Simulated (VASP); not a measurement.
Consider the following.

```yaml
crystal:
  lattice:
    - [4.39706, 0.00000, 0.00000]
    - [-2.19853, 3.80797, 0.00000]
    - [0.00000, 0.00000, 2.46472]
  atoms:
    - { symbol: P, position: [0.00000, 0.00000, 0.00000] }
    - { symbol: P, position: [0.33333, 0.66667, 0.50000] }
    - { symbol: P, position: [0.66667, 0.33333, 0.50000] }
```

Level of theory: PBEsol GGA, VASP's PBE PAW potentials (set 64) (plane waves; VASP). Run with 530 eV cut-off, 7×7×11 Γ-centred mesh, first-order Methfessel-Paxton smearing of 0.10 eV, potentials P.

Finite-difference elastic constants of metals are sensitive to mesh and smearing; shear constants can be off by tens of GPa.

Question: Give the elastic stiffness tensor with the ions clamped, that is, without internal relaxation (GPa, in the frame of the cell).

Answer: 
```csv
,xx,yy,zz,yz,xz,xy
xx,220,8.9,68.1,0.0,0.0,0.0
yy,8.9,220,68.1,0.0,0.0,0.0
zz,68.1,68.1,299,0.0,0.0,0.0
yz,0.0,0.0,0.0,33.5,0.0,0.0
xz,0.0,0.0,0.0,0.0,33.5,0.0
xy,0.0,0.0,0.0,0.0,0.0,106
```

Question: What does this clamped-ion tensor give for the Hill bulk modulus, Hill shear modulus, Young's modulus, Poisson's ratio?

Answer: 
| Property | Value |
|---|---|
| Hill bulk modulus | 111 GPa |
| Hill shear modulus | 64.8 GPa |
| Young's modulus | 163 GPa |
| Poisson's ratio | 0.255 |

The structure was generated: P was put into the omega type (P6/mmm), which need not be its known phase. It was relaxed first, but stresses of about 2 GPa in the plane and 6 GPa along c remain in this run. It has imaginary modes at Γ (up to 172i cm⁻¹), so it is a saddle held by symmetry, and the constants aren't those of a stable phase.
